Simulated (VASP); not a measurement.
```
CELL_PARAMETERS angstrom
      0.00000     2.16755     2.16755
      2.16755     0.00000     2.16755
      2.16755     2.16755     0.00000
ATOMIC_POSITIONS crystal
  Ti 0.00000 0.00000 0.00000
  C  0.50000 0.50000 0.50000
```

Computed with PBE GGA with D3 dispersion (Becke-Johnson damping), VASP's PBE PAW potentials (set 64) (plane waves; VASP). Numerical set-up: 520 eV cut-off, 15×15×15 Γ-centred mesh, first-order Methfessel-Paxton smearing of 0.10 eV, potentials Ti_sv C.

Task: The job: TiC (rock salt), 2 atoms, PBE-D3(BJ), static run, 520 eV, 15×15×15 Γ-centred mesh. Roughly how much core time does it take on a busy server core?

Result: About 20 core-seconds (one run on a shared machine, a rough figure). It had 120 irreducible k-points, 12 bands, up to 564 plane waves and 16 electronic steps.

The compound is TiC in the rock salt structure. This cell is one point of a volume scan, at 1.03 of the reference volume.
